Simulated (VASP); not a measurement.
Consider the following.

```
CELL_PARAMETERS angstrom
      2.58187     1.49064     4.80734
     -2.58187     1.49064     4.80734
      0.00000    -2.98129     4.80734
ATOMIC_POSITIONS crystal
  Ni 0.00000 0.00000 0.00000
  Pb 0.50000 0.50000 0.50000
  F  0.39328 0.08912 0.76111
  F  0.60672 0.91088 0.23889
  F  0.76111 0.39328 0.08912
  F  0.23889 0.60672 0.91088
  F  0.08912 0.76111 0.39328
  F  0.91088 0.23889 0.60672
```

Calculation: PBEsol GGA, VASP's PBE PAW potentials (set 64) (plane waves; VASP). Numerical set-up: 400 eV cut-off, 3×3×3 Γ-centred mesh, Fermi-Dirac smearing of 0.020 eV, potentials Ni Pb_d F.

At this cut-off the stress carries a Pulay error, which pulls relaxed volumes low. Energy and stress use the plane-wave basis of the starting cell. The run has a spin-polarised start. Other spin orders were not tried in this run.

**Question.** The ions, cell shape and volume are relaxed. Predict the relaxed structure.

**Answer.** 
```
CELL_PARAMETERS angstrom
      2.46325     1.42208     4.64215
     -2.46318     1.42220     4.64215
     -0.00007    -2.84428     4.64215
ATOMIC_POSITIONS crystal
  Ni 0.00000 0.00000 0.00000
  Pb 0.50000 0.50000 0.50000
  F  0.40772 0.06489 0.76735
  F  0.59228 0.93511 0.23265
  F  0.76735 0.40772 0.06489
  F  0.23265 0.59228 0.93511
  F  0.06489 0.76735 0.40772
  F  0.93511 0.23265 0.59228
```
Space group R-3 (148), at a tolerance of 0.03 Å. The cell ends with 2.00 μB, on the sites 1.63 0.01 0.05 0.05 0.05 0.05 0.05 0.05 μB.

**Question.** How do energy and volume change from the first to the last step?

**Answer.** The energy (σ→0) changes by -71.5 meV/atom and the volume by -12.1 %, in 17 ionic steps.

```tsv
step	E(σ→0) (eV)	max force (eV/Å)	pressure (GPa)	volume (Å³)
1	-36.3152	0.371	-14.24	111.01
2	-36.2219	1.206	19.89	92.35
3	-36.7665	0.471	-0.24	101.72
4	-36.7667	0.480	0.09	101.54
5	-36.8109	0.270	-0.03	101.00
6	-36.8257	0.272	0.10	100.40
7	-36.8455	0.198	-0.77	100.31
8	-36.8642	0.079	-2.81	100.11
9	-36.8730	0.064	-2.26	99.51
10	-36.8864	0.030	-0.55	97.75
11	-36.8867	0.030	-0.24	97.46
12	-36.8867	0.029	-0.31	97.51
13	-36.8870	0.021	-0.17	97.50
14	-36.8873	0.012	0.07	97.48
15	-36.8873	0.012	0.05	97.49
16	-36.8873	0.009	-0.02	97.51
17	-36.8875	0.004	-0.08	97.57
```

The structure comes from a computed database's NiPbF6 entry; how it stands against other phases isn't given here. The starting cell was scaled from that entry and is stretched (-14.24 GPa at the first step), and the falls in volume and energy are measured from that start, not from the entry's own cell. Symmetry was kept, so distortions that lower it aren't found. The k-mesh is coarse (spacing up to 0.51 per Å, 2π included), so the numbers may not be converged in it. The run is one of a series of settings (EDIFFG = -0.01, IBRION = 2, ISIF = 3, NSW = 50 against the base run), some of them coarse on purpose.
